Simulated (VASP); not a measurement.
VASP ran on this input.

**INCAR**
```
SYSTEM = CdSe
PREC = Accurate
ENCUT = 400
EDIFF = 1E-6
NELM = 100
ALGO = Normal
LREAL = .FALSE.
LASPH = .TRUE.
ISMEAR = 2
SIGMA = 0.5
GGA = PE
LMAXMIX = 4
LWAVE = .FALSE.
LCHARG = .FALSE.
ISIF = 2
```

File POSCAR:
```
CdSe
1
    0.0000000000     3.0855000000     3.0855000000
    3.0855000000     0.0000000000     3.0855000000
    3.0855000000     3.0855000000     0.0000000000
Cd Se
1 1
Direct
  0.0000000000   0.0000000000   0.0000000000
  0.2500000000   0.2500000000   0.2500000000
```

File KPOINTS:
```
Automatic mesh
0
Gamma
6 6 6
0 0 0
```

POTCAR, in this order: Cd Se (PBE.64 set). Program: vasp_std.

Question: One choice in this input is risky. Which, and does it do harm here?

Answer: The risk: Methfessel-Paxton smearing was used on a material with a gap. Here it does slight harm: the run (PBE GGA, plane waves, VASP's PBE PAW potentials (set 64)) converges to a free energy of -5.4882 eV per cell and a pressure of 0.44 GPa, against -5.4904 eV and 0.46 GPa with Gaussian smearing of 0.05 eV. The wide smearing reaches across the small gap, so some valence states get occupations other than 2, even above it. The gap on the mesh stays the same.
OSZICAR:
```
       N       E                     dE             d eps       ncg     rms          rms(c)
DAV:   1     0.890221756608E+02    0.89022E+02   -0.77776E+03   440   0.101E+03
DAV:   2    -0.218758219859E+01   -0.91210E+02   -0.87337E+02   481   0.261E+02
DAV:   3    -0.585480363320E+01   -0.36672E+01   -0.36571E+01   476   0.541E+01
DAV:   4    -0.587316758051E+01   -0.18364E-01   -0.18362E-01   476   0.370E+00
DAV:   5    -0.587327723259E+01   -0.10965E-03   -0.10965E-03   456   0.266E-01    0.597E+00
DAV:   6    -0.550856690227E+01    0.36471E+00   -0.68544E-01   552   0.105E+01    0.471E+00
DAV:   7    -0.548716207641E+01    0.21405E-01   -0.15993E-01   446   0.302E+00    0.206E+00
DAV:   8    -0.548794587619E+01   -0.78380E-03   -0.14193E-02   436   0.175E+00    0.241E-01
DAV:   9    -0.548810720895E+01   -0.16133E-03   -0.19519E-03   481   0.642E-01    0.485E-02
DAV:  10    -0.548818142429E+01   -0.74215E-04   -0.22086E-04   436   0.213E-01    0.460E-02
DAV:  11    -0.548823125176E+01   -0.49827E-04   -0.87869E-05   421   0.724E-02    0.148E-02
DAV:  12    -0.548823014242E+01    0.11093E-05   -0.68492E-06   491   0.377E-02    0.482E-03
DAV:  13    -0.548823085695E+01   -0.71453E-06   -0.23730E-06   397   0.116E-02
   1 F= -.54882309E+01 E0= -.54893151E+01  d E =0.433701E-02
```

The compound is CdSe in the zinc blende structure, whereas wurtzite is the usual form. The cell was not relaxed at this level.
